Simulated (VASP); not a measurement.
Data:

```
CELL_PARAMETERS angstrom
     -3.07319     3.07319     3.07319
      3.07319    -3.07319     3.07319
      3.07319     3.07319    -3.07319
ATOMIC_POSITIONS crystal
  Cs 0.00000 0.00000 0.00000
```

Calculation: PBE GGA, VASP's PBE PAW potentials (set 64) (plane waves; VASP). Run with 500 eV cut-off, 9×9×9 Γ-centred mesh, first-order Methfessel-Paxton smearing of 0.10 eV, potentials Cs_sv.

Energy and stress use the plane-wave basis of the starting cell.

Q: The ions, cell shape and volume at an external pressure of 5.0 GPa are relaxed. Predict the relaxed structure.

A: 
```
CELL_PARAMETERS angstrom
     -2.33198     2.33198     2.33198
      2.33198    -2.33198     2.33198
      2.33198     2.33198    -2.33198
ATOMIC_POSITIONS crystal
  Cs 0.00000 0.00000 0.00000
```
Space group Im-3m (229), at a tolerance of 0.03 Å.

Q: How do energy and volume change from the first to the last step?

A: The energy (σ→0) changes by +644.0 meV/atom and the volume by -56.3 %, in 6 ionic steps.

The compound is Cs in the bcc structure. This run relaxes it under an external pressure of 5 GPa. Symmetry was kept, so distortions that lower it aren't found. Real caesium is no longer bcc at this pressure, so the compressed cell is a hypothetical one.
